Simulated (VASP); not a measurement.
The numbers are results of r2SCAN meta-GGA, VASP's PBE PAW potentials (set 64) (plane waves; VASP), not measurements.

The input files of a VASP run:

**KPOINTS**
```
Automatic
0
Gamma
  7 7 2
```

**INCAR**
```
SYSTEM = MoSe2
PREC = Accurate; ENCUT = 480; LREAL = .False.
LASPH = .True.
EDIFF = 1E-6; NELM = 100; ALGO = Normal
LMAXMIX = 4; LMIXTAU = .True.
ISMEAR = 0; SIGMA = 0.05
METAGGA = R2SCAN
IBRION = 2; NSW = 60; ISIF = 3
EDIFFG = -0.02
LWAVE = .False.; LCHARG = .False.
```

POSCAR:
```
MoSe2
1
    3.2708138011    -0.0000000000     0.0000000000
   -1.6354069005     2.8326082570     0.0000000000
    0.0000000000    -0.0000000000    12.9470787304
Mo Se
2 4
Direct
  0.6666670000   0.3333330000   0.7500000000
  0.3333330000   0.6666670000   0.2500000000
  0.6666670000   0.3333330000   0.3788045628
  0.3333330000   0.6666670000   0.8788045628
  0.3333330000   0.6666670000   0.6211954372
  0.6666670000   0.3333330000   0.1211954372
```

POTCAR, in this order: Mo_sv Se (PBE.64 set). Program: vasp_std.

The run wrote:

**OSZICAR**
```
...
DAV:   2    -0.113865243867E+03    0.46309E-01   -0.16316E-01  1048   0.260E+00    0.607E-01
DAV:   3    -0.113862876124E+03    0.23677E-02   -0.20504E-02  1146   0.894E-01    0.349E-01
DAV:   4    -0.113861650422E+03    0.12257E-02   -0.66002E-03  1070   0.493E-01    0.222E-01
DAV:   5    -0.113862763386E+03   -0.11130E-02   -0.19547E-03  1062   0.357E-01    0.526E-02
DAV:   6    -0.113862677334E+03    0.86052E-04   -0.24747E-03  1189   0.329E-01    0.495E-02
DAV:   7    -0.113863343656E+03   -0.66632E-03   -0.80734E-04  1199   0.185E-01    0.880E-03
DAV:   8    -0.113863353262E+03   -0.96063E-05   -0.24143E-05  1071   0.300E-02    0.552E-03
DAV:   9    -0.113863362000E+03   -0.87375E-05   -0.85362E-06  1056   0.201E-02    0.314E-03
DAV:  10    -0.113863363447E+03   -0.14475E-05   -0.98080E-07   622   0.734E-03    0.204E-03
DAV:  11    -0.113863364537E+03   -0.10900E-05   -0.42496E-07   538   0.527E-03    0.667E-04
DAV:  12    -0.113863364428E+03    0.10923E-06   -0.16419E-07   510   0.249E-03
   4 F= -.11386336E+03 E0= -.11386336E+03  d E =-.161722E-01
       N       E                     dE             d eps       ncg     rms          rms(c)
DAV:   1    -0.113863505427E+03   -0.14089E-03   -0.59464E-03  1022   0.531E-01    0.673E-02
DAV:   2    -0.113863398893E+03    0.10653E-03   -0.33850E-04  1041   0.118E-01    0.280E-02
DAV:   3    -0.113863394153E+03    0.47397E-05   -0.42980E-05  1139   0.414E-02    0.166E-02
DAV:   4    -0.113863393453E+03    0.70076E-06   -0.14108E-05  1084   0.228E-02    0.983E-03
DAV:   5    -0.113863398756E+03   -0.53037E-05   -0.55114E-06  1011   0.188E-02    0.246E-03
DAV:   6    -0.113863399190E+03   -0.43377E-06   -0.53732E-06  1102   0.156E-02
   5 F= -.11386340E+03 E0= -.11386340E+03  d E =-.162070E-01
       N       E                     dE             d eps       ncg     rms          rms(c)
DAV:   1    -0.113882866542E+03   -0.19468E-01   -0.72634E-01   992   0.539E+00    0.781E-01
DAV:   2    -0.113871654842E+03    0.11212E-01   -0.10344E-01  1158   0.193E+00    0.417E-01
DAV:   3    -0.113869201375E+03    0.24535E-02   -0.13675E-02  1111   0.568E-01    0.163E-01
DAV:   4    -0.113869046066E+03    0.15531E-03   -0.34298E-03  1027   0.334E-01    0.708E-02
DAV:   5    -0.113869168816E+03   -0.12275E-03   -0.66258E-04  1090   0.166E-01    0.386E-02
DAV:   6    -0.113869380002E+03   -0.21119E-03   -0.51352E-04  1053   0.138E-01    0.149E-02
DAV:   7    -0.113869483124E+03   -0.10312E-03   -0.10892E-04  1074   0.699E-02    0.327E-03
DAV:   8    -0.113869493830E+03   -0.10706E-04   -0.98056E-06  1179   0.231E-02    0.216E-03
DAV:   9    -0.113869496046E+03   -0.22159E-05   -0.13376E-06   629   0.849E-03    0.110E-03
DAV:  10    -0.113869496704E+03   -0.65770E-06   -0.33796E-07   517   0.421E-03
   6 F= -.11386950E+03 E0= -.11386950E+03  d E =-.609751E-02
       N       E                     dE             d eps       ncg     rms          rms(c)
DAV:   1    -0.114001494046E+03   -0.13200E+00   -0.64712E+00   992   0.161E+01    0.235E+00
DAV:   2    -0.113904046643E+03    0.97447E-01   -0.95411E-01  1158   0.588E+00    0.127E+00
DAV:   3    -0.113879891406E+03    0.24155E-01   -0.12466E-01  1103   0.172E+00    0.493E-01
DAV:   4    -0.113878575865E+03    0.13155E-02   -0.31103E-02  1027   0.983E-01    0.205E-01
DAV:   5    -0.113879962147E+03   -0.13863E-02   -0.55019E-03  1106   0.471E-01    0.118E-01
DAV:   6    -0.113881357223E+03   -0.13951E-02   -0.47037E-03  1069   0.416E-01    0.480E-02
DAV:   7    -0.113882598206E+03   -0.12410E-02   -0.11294E-03  1076   0.224E-01    0.114E-02
DAV:   8    -0.113882703636E+03   -0.10543E-03   -0.82399E-05  1209   0.666E-02    0.695E-03
DAV:   9    -0.113882726278E+03   -0.22643E-04   -0.12653E-05  1189   0.257E-02    0.421E-03
DAV:  10    -0.113882734812E+03   -0.85337E-05   -0.41948E-06   934   0.153E-02    0.110E-03
DAV:  11    -0.113882737114E+03   -0.23017E-05   -0.17483E-06   669   0.100E-02    0.772E-04
DAV:  12    -0.113882737540E+03   -0.42614E-06   -0.29038E-07   524   0.411E-03
   7 F= -.11388274E+03 E0= -.11388274E+03  d E =-.193383E-01
       N       E                     dE             d eps       ncg     rms          rms(c)
DAV:   1    -0.114351463892E+03   -0.46873E+00   -0.25343E+01   992   0.318E+01    0.474E+00
DAV:   2    -0.113984935875E+03    0.36653E+00   -0.40921E+00  1165   0.119E+01    0.257E+00
DAV:   3    -0.113879685536E+03    0.10525E+00   -0.50664E-01  1079   0.347E+00    0.999E-01
DAV:   4    -0.113874602317E+03    0.50832E-02   -0.12235E-01  1048   0.186E+00    0.394E-01
DAV:   5    -0.113879599797E+03   -0.49975E-02   -0.20179E-02  1078   0.892E-01    0.235E-01
DAV:   6    -0.113884857280E+03   -0.52575E-02   -0.17510E-02  1077   0.803E-01    0.995E-02
DAV:   7    -0.113889989633E+03   -0.51324E-02   -0.44059E-03  1077   0.440E-01    0.304E-02
DAV:   8    -0.113890540254E+03   -0.55062E-03   -0.35124E-04  1196   0.136E-01    0.161E-02
DAV:   9    -0.113890692158E+03   -0.15190E-03   -0.69184E-05  1162   0.609E-02    0.991E-03
DAV:  10    -0.113890753652E+03   -0.61494E-04   -0.26269E-05   948   0.379E-02    0.244E-03
DAV:  11    -0.113890772006E+03   -0.18354E-04   -0.11049E-05   948   0.247E-02    0.177E-03
DAV:  12    -0.113890775077E+03   -0.30705E-05   -0.13786E-06   706   0.913E-03    0.107E-03
DAV:  13    -0.113890775349E+03   -0.27218E-06   -0.18655E-07   545   0.339E-03
   8 F= -.11389078E+03 E0= -.11389078E+03  d E =-.273762E-01
       N       E                     dE             d eps       ncg     rms          rms(c)
DAV:   1    -0.114042663257E+03   -0.15189E+00   -0.38588E+00  1036   0.150E+01    0.316E+00
DAV:   2    -0.113928329145E+03    0.11433E+00   -0.13072E+00  1140   0.667E+00    0.131E+00
DAV:   3    -0.113879263042E+03    0.49066E-01   -0.23171E-01  1126   0.211E+00    0.445E-01
DAV:   4    -0.113881856736E+03   -0.25937E-02   -0.34192E-02   992   0.104E+00    0.206E-01
DAV:   5    -0.113883697938E+03   -0.18412E-02   -0.59550E-03  1096   0.475E-01    0.149E-01
DAV:   6    -0.113888807779E+03   -0.51098E-02   -0.61160E-03  1085   0.447E-01    0.557E-02
DAV:   7    -0.113889612243E+03   -0.80446E-03   -0.10407E-03  1046   0.218E-01    0.239E-02
DAV:   8    -0.113889964248E+03   -0.35200E-03   -0.17125E-04  1121   0.947E-02    0.120E-02
DAV:   9    -0.113890072428E+03   -0.10818E-03   -0.69642E-05  1132   0.567E-02    0.443E-03
DAV:  10    -0.113890082770E+03   -0.10342E-04   -0.25837E-06   862   0.118E-02    0.403E-03
DAV:  11    -0.113890093833E+03   -0.11063E-04   -0.60815E-06   911   0.182E-02    0.324E-03
DAV:  12    -0.113890097240E+03   -0.34071E-05   -0.10899E-06   545   0.736E-03    0.264E-03
DAV:  13    -0.113890097187E+03    0.53187E-07   -0.19420E-07   517   0.287E-03
   9 F= -.11389010E+03 E0= -.11389010E+03  d E =0.678162E-03
       N       E                     dE             d eps       ncg     rms          rms(c)
DAV:   1    -0.113936222689E+03   -0.46125E-01   -0.11237E+00  1036   0.806E+00    0.176E+00
DAV:   2    -0.113900154796E+03    0.36068E-01   -0.32735E-01  1133   0.342E+00    0.665E-01
DAV:   3    -0.113889873859E+03    0.10281E-01   -0.59681E-02  1141   0.107E+00    0.239E-01
DAV:   4    -0.113889541458E+03    0.33240E-03   -0.89846E-03  1027   0.571E-01    0.127E-01
DAV:   5    -0.113890722129E+03   -0.11807E-02   -0.15073E-03  1138   0.272E-01    0.926E-02
DAV:   6    -0.113892308696E+03   -0.15866E-02   -0.17877E-03  1080   0.257E-01    0.272E-02
DAV:   7    -0.113892428721E+03   -0.12003E-03   -0.30058E-04  1094   0.117E-01    0.116E-02
DAV:   8    -0.113892542642E+03   -0.11392E-03   -0.59245E-05  1115   0.548E-02    0.544E-03
DAV:   9    -0.113892570368E+03   -0.27726E-04   -0.17240E-05  1020   0.296E-02    0.201E-03
DAV:  10    -0.113892572680E+03   -0.23119E-05   -0.63646E-07   580   0.640E-03    0.160E-03
DAV:  11    -0.113892573846E+03   -0.11656E-05   -0.67774E-07   531   0.616E-03    0.112E-03
DAV:  12    -0.113892573972E+03   -0.12604E-06   -0.30512E-07   496   0.387E-03
  10 F= -.11389257E+03 E0= -.11389257E+03  d E =-.179862E-02
```

OUTCAR:
```
------------------------ aborting loop because EDIFF is reached ----------------------------------------
  FORCE on cell =-STRESS in cart. coord.  units (eV):
  Direction    XX          YY          ZZ          XY          YZ          ZX
  --------------------------------------------------------------------------------------
  Total        0.1025893      0.1025893     -0.0851543      0.0000000     -0.0000000     -0.0000000
  in kB        1.2661222      1.2661225     -1.0509450      0.0000000     -0.0000000     -0.0000000
  external PRESSURE =       0.4937666 kB  Pullay stress =       0.0000000 kB
  volume of cell :      129.82
      direct lattice vectors                 reciprocal lattice vectors
     3.319340445  0.000000000 -0.000000000     0.301264669  0.173935211  0.000000000
    -1.659670223  2.874633582 -0.000000000    -0.000000000  0.347870423  0.000000000
     0.000000000 -0.000000000 13.605131756     0.000000000  0.000000000  0.073501677
 POSITION                                       TOTAL-FORCE (eV/Angst)
 -----------------------------------------------------------------------------------
      1.65967      0.95821     10.20385         0.000000      0.000000      0.000000
     -0.00000      1.91642      3.40128        -0.000000     -0.000000      0.000000
      1.65967      0.95821      5.05801        -0.000000     -0.000000     -0.011121
     -0.00000      1.91642     11.86057        -0.000000      0.000000     -0.011121
     -0.00000      1.91642      8.54712         0.000000      0.000000      0.011121
      1.65967      0.95821      1.74456         0.000000     -0.000000      0.011121
 -----------------------------------------------------------------------------------
    total drift:                               -0.001243      0.000984     -0.000030
  FREE ENERGIE OF THE ION-ELECTRON SYSTEM (eV)
  ---------------------------------------------------
  free  energy   TOTEN  =      -113.8925739717 eV

  energy  without entropy=     -113.8925739717  energy(sigma->0) =     -113.89257397

 reached required accuracy - stopping structural energy minimisation
```
(Selected blocks of OUTCAR.)

File CONTCAR:
```
MoSe2
   1.00000000000000
     3.3193404451109165    0.0000000000008310   -0.0000000000000000
    -1.6596702225039963    2.8746335815440114   -0.0000000000000000
     0.0000000000000000   -0.0000000000000000   13.6051317555542575
  Mo              Se
     2     4
Direct
     0.6666669999999968    0.3333330000000032    0.7500000000000000
     0.3333330000000032    0.6666669999999968    0.2500000000000000
     0.6666669999999968    0.3333330000000032    0.3717721069758095
     0.3333330000000032    0.6666669999999968    0.8717721069758096
     0.3333330000000032    0.6666669999999968    0.6282278930241904
     0.6666669999999968    0.3333330000000032    0.1282278930241905
```

Energy and stress use the plane-wave basis of the starting cell.

The compound is MoSe2 in the 2H layered structure. This run relaxes it. Symmetry was kept, so distortions that lower it aren't found. The start is the result of an earlier pass.
